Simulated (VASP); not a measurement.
Consider the following.

```
CELL_PARAMETERS angstrom
      1.99315    -3.45224     0.00000
      1.99315     3.45224     0.00000
      0.00000     0.00000     5.44658
ATOMIC_POSITIONS crystal
  Mn 0.00000 0.00000 0.50000
  Mn 0.00000 0.00000 0.00000
  Sb 0.33333 0.66667 0.25000
  Sb 0.66667 0.33333 0.75000
```
Starting moments (μB, in the order of the record's atoms Mn Mn Sb Sb): 2.9 2.9 -0.1 -0.1.

All values below come from PBEsol GGA, VASP's PBE PAW potentials (set 64) (plane waves; VASP). Numerical set-up: 520 eV cut-off, 10×10×7 Γ-centred mesh, tetrahedra with Blöchl corrections, potentials Mn_pv Sb.

The cores are frozen, which limits the accuracy of field gradients.

### Question
Give the principal components of the electric field gradient (V/Å²) and the asymmetry η at each nucleus.

### Answer

```json
[
 {"atom": "Mn1", "Vxx": "27.8", "Vyy": "27.8", "Vzz": "-55.5", "η": "0.00"},
 {"atom": "Mn2", "Vxx": "27.8", "Vyy": "27.8", "Vzz": "-55.5", "η": "0.00"},
 {"atom": "Sb3", "Vxx": "-30.9", "Vyy": "-30.9", "Vzz": "61.9", "η": "0.00"},
 {"atom": "Sb4", "Vxx": "-30.9", "Vyy": "-30.9", "Vzz": "61.9", "η": "0.00"}
]
```

The compound is MnSb in the NiAs type structure. It was relaxed first, which changed the volume by -12 %.
